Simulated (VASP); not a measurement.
Computed with LDA (Ceperley-Alder, Perdew-Zunger), VASP's LDA PAW potentials (set 64) (plane waves; VASP).

VASP input:

### POSCAR
```
SnS2
1
    1.7731614842    -3.0712066242     0.0000000000
    1.7731614842     3.0712066242    -0.0000000000
    0.0000000000    -0.0000000000     5.0938124297
Sn S
1 2
Direct
  0.0000000000   0.0000000000   0.0000000000
  0.3333330000   0.6666670000   0.2867129644
  0.6666670000   0.3333330000   0.7132870356
```

### INCAR
```
ALGO=Normal
EDIFF=1E-6
EDIFFG=-0.02
ENCUT=500
IBRION=2
ISIF=3
ISMEAR=0
LASPH=.TRUE.
LCHARG=.FALSE.
LMAXMIX=4
LREAL=.FALSE.
LWAVE=.FALSE.
NELM=100
NSW=40
PREC=Accurate
PSTRESS=100
SIGMA=0.05
SYSTEM=SnS2
```

### KPOINTS
```
Automatic mesh
0
Gamma
7 7 5
0 0 0
```

POTCAR, in this order: Sn_d S (LDA.64 set). Program: vasp_std.

Output

OUTCAR:
```
 ion  position               nearest neighbor table
   1  0.000  0.000  0.000-   2 2.51   3 2.51   3 2.51   2 2.51   3 2.51   2 2.51
   2  0.333  0.667  0.287-   1 2.51   1 2.51   1 2.51
   3  0.667  0.333  0.713-   1 2.51   1 2.51   1 2.51
  LATTYP: Found a hexagonal cell.
 ALAT       =     3.5463236989
 C/A-ratio  =     1.4363642076
 Subroutine PRICEL returns:
 Original cell was already a primitive cell.
 Subroutine GETGRP returns: Found 12 space group operations
The static configuration has the point symmetry D_3d.
The dynamic configuration has the point symmetry D_3d.
 Subroutine INISYM returns: Found 12 space group operations
 Subroutine IBZKPT returns following result:
 Found     32 irreducible k-points:

 Following reciprocal coordinates:
            Coordinates               Weight
  0.000000  0.000000  0.000000      1.000000
  0.142857  0.000000  0.000000      6.000000
  0.285714  0.000000  0.000000      6.000000
  0.428571 -0.000000  0.000000      6.000000
  0.142857  0.142857  0.000000      6.000000
  0.285714  0.142857  0.000000     12.000000
  0.428571  0.142857  0.000000      6.000000
  0.285714  0.285714  0.000000      6.000000
  0.000000  0.000000  0.200000      2.000000
  0.142857  0.000000  0.200000      6.000000
  0.000000  0.142857  0.200000      6.000000
  0.285714  0.000000  0.200000      6.000000
  0.000000  0.285714  0.200000      6.000000
  0.428571 -0.000000  0.200000      6.000000
 -0.000000  0.428571  0.200000      6.000000
  0.142857  0.142857  0.200000     12.000000
  0.285714  0.142857  0.200000     12.000000
 -0.142857  0.428571  0.200000     12.000000
  0.428571  0.142857  0.200000     12.000000
  0.285714  0.285714  0.200000     12.000000
  0.000000  0.000000  0.400000      2.000000
  0.142857  0.000000  0.400000      6.000000
...
```

### OSZICAR
```
       N       E                     dE             d eps       ncg     rms          rms(c)
DAV:   1     0.196832519019E+03    0.19683E+03   -0.12568E+04  1097   0.191E+03
DAV:   2     0.463062528923E+01   -0.19220E+03   -0.18816E+03  1200   0.419E+02
DAV:   3    -0.147466784500E+02   -0.19377E+02   -0.18603E+02  1332   0.120E+02
DAV:   4    -0.153272140812E+02   -0.58054E+00   -0.57991E+00  1425   0.217E+01
DAV:   5    -0.153404870255E+02   -0.13273E-01   -0.13271E-01  1642   0.330E+00    0.109E+01
DAV:   6    -0.148888433075E+02    0.45164E+00   -0.10312E+00  1618   0.119E+01    0.744E+00
DAV:   7    -0.148372998516E+02    0.51543E-01   -0.31516E-01  1422   0.392E+00    0.178E+00
DAV:   8    -0.148325318693E+02    0.47680E-02   -0.30429E-02  1368   0.191E+00    0.678E-01
DAV:   9    -0.148321548610E+02    0.37701E-03   -0.22549E-03  1308   0.354E-01    0.153E-01
DAV:  10    -0.148321488921E+02    0.59689E-05   -0.31263E-04  1493   0.161E-01    0.746E-02
DAV:  11    -0.148321489816E+02   -0.89538E-07   -0.18136E-05  1328   0.313E-02    0.262E-02
DAV:  12    -0.148321488232E+02    0.15839E-06   -0.12543E-06  1007   0.102E-02
   1 F= -.11369410E+02 E0= -.11369410E+02  d E =-.113694E+02
```

OUTCAR:
```
------------------------ aborting loop because EDIFF is reached ----------------------------------------
  FORCE on cell =-STRESS in cart. coord.  units (eV):
  Direction    XX          YY          ZZ          XY          YZ          ZX
  --------------------------------------------------------------------------------------
  Total        3.4804971      3.4804990      3.4588935      0.0000000      0.0000000      0.0000000
  in kB      100.5128496    100.5129048     99.8889638      0.0000000      0.0000000      0.0000000
  external PRESSURE =       0.3049061 kB  Pullay stress =     100.0000000 kB
  volume of cell :       55.48
      direct lattice vectors                 reciprocal lattice vectors
     1.773161484 -3.071206624  0.000000000     0.281982213 -0.162802462  0.000000000
     1.773161484  3.071206624  0.000000000     0.281982213  0.162802462  0.000000000
     0.000000000  0.000000000  5.093812430     0.000000000  0.000000000  0.196316612
  FREE ENERGIE OF THE ION-ELECTRON SYSTEM (eV)
  ---------------------------------------------------
  free  energy   TOTEN  =       -14.8321488232 eV

  energy  without entropy=      -14.8321488232  energy(sigma->0) =      -14.83214882
  enthalpy is  TOTEN    =       -11.3694103911 eV   P V=        3.4627384321

 reached required accuracy - stopping structural energy minimisation
```
(Selected blocks of OUTCAR.)

The compound is SnS2 in the 1T layered structure. It was relaxed first under an external pressure of 10 GPa.
